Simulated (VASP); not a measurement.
These are SCAN meta-GGA, VASP's PBE PAW potentials (set 64) (plane waves; VASP 6.6.1) values and carry that method's errors.

A VASP calculation is set up with these files.

**INCAR**
```
# general
SYSTEM   =  BAs
PREC     =  Accurate
ENCUT    =  520
LREAL    =  .FALSE.
LASPH    =  .TRUE.   # aspherical one-centre terms

# electronic loop
EDIFF    =  1E-7
NELM     =  100
ALGO     =  Normal   # blocked Davidson
LMAXMIX  =  4   # l cut-off of mixed one-centre charges
LMIXTAU  =  .TRUE.

# smearing
ISMEAR   =  0   # Gaussian
SIGMA    =  0.05   # width (eV)

# functional
METAGGA  =  SCAN

# ions
ISIF     =  2

# output
LWAVE    =  .FALSE.
LCHARG   =  .FALSE.
```

File KPOINTS:
```
kpoints
0
G
 10 10 10
```

### POSCAR
```
BAs
1
    0.0000000000     2.3412107998     2.3412107998
    2.3412107998     0.0000000000     2.3412107998
    2.3412107998     2.3412107998     0.0000000000
B As
1 1
Direct
  0.0000000000   0.0000000000   0.0000000000
  0.2500000000   0.2500000000   0.2500000000
```

POTCAR, in this order: B As (PBE.64 set). Program: vasp_std.

Q: What will the output report for the number of irreducible k-points (NKPTS), largest plane-wave count, number of space-group operations, FFT grid (NGX, NGY, NGZ)?

A: 
The number of irreducible k-points (NKPTS) is 47 and the largest plane-wave count is 701. The number of space-group operations is 24 and the FFT grid (NGX, NGY, NGZ) is 28 × 28 × 28.

The compound is BAs in the zinc blende structure. This cell is one point of a volume scan, at 0.94 of the reference volume.
